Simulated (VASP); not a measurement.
A convergence study with VASP on Yb (fcc): a few settings are varied, all else stays as given below, so the limit is that of these other settings. The cell's lengths are 1 % over those of the tabulated start, so it is off equilibrium.

```xyz
1
Lattice="0.0000 2.7674 2.7674 2.7674 0.0000 2.7674 2.7674 2.7674 0.0000" Properties=species:S:1:pos:R:3 pbc="T T T"
Yb     0.0000     0.0000     0.0000
```

All values below come from PBE GGA, VASP's PBE PAW potentials (set 64) (plane waves; VASP). The last row used: ADDGRID = .TRUE., 500 eV cut-off, 13×13×13 Γ-centred mesh, first-order Methfessel-Paxton smearing of 0.10 eV, potentials Yb_2.

The 4f electrons are frozen in the core of the lanthanide potential, so the 4f bands are missing. In divalent Yb metal this shell is full and carries no moment.

```
setting                                         E (eV/atom)  pressure (GPa)  plane waves
----------------------------------------------  -----------  --------------  -----------
ADDGRID = unset, ENCUT = 200, PREC = Low            -1.4552           -0.79          290
ADDGRID = unset, ENCUT = 200, PREC = Normal         -1.4550           -0.87          290
ADDGRID = .TRUE., ENCUT = 200, PREC = Normal        -1.4549           -0.88          290
ADDGRID = .TRUE., ENCUT = 200, PREC = Accurate      -1.4549           -0.88          290
ADDGRID = unset, ENCUT = 300, PREC = Low            -1.4582           -0.79          531
ADDGRID = unset, ENCUT = 300, PREC = Normal         -1.4573           -0.82          531
ADDGRID = .TRUE., ENCUT = 300, PREC = Normal        -1.4573           -0.82          531
ADDGRID = .TRUE., ENCUT = 300, PREC = Accurate      -1.4573           -0.82          531
ADDGRID = unset, ENCUT = 400, PREC = Low            -1.4582           -0.80          787
ADDGRID = unset, ENCUT = 400, PREC = Normal         -1.4576           -0.81          787
ADDGRID = .TRUE., ENCUT = 400, PREC = Normal        -1.4576           -0.81          787
ADDGRID = .TRUE., ENCUT = 400, PREC = Accurate      -1.4576           -0.81          787
ADDGRID = unset, ENCUT = 500, PREC = Low            -1.4578           -0.81         1089
ADDGRID = unset, ENCUT = 500, PREC = Normal         -1.4577           -0.81         1089
ADDGRID = .TRUE., ENCUT = 500, PREC = Normal        -1.4577           -0.81         1089
ADDGRID = .TRUE., ENCUT = 500, PREC = Accurate      -1.4577           -0.81         1089
```

Left out are rungs that failed or repeat a setting and relaxations that didn't move; long series are thinned to 24 rows.

The crystal is elemental Yb in the fcc structure. The cell was not relaxed at this level.
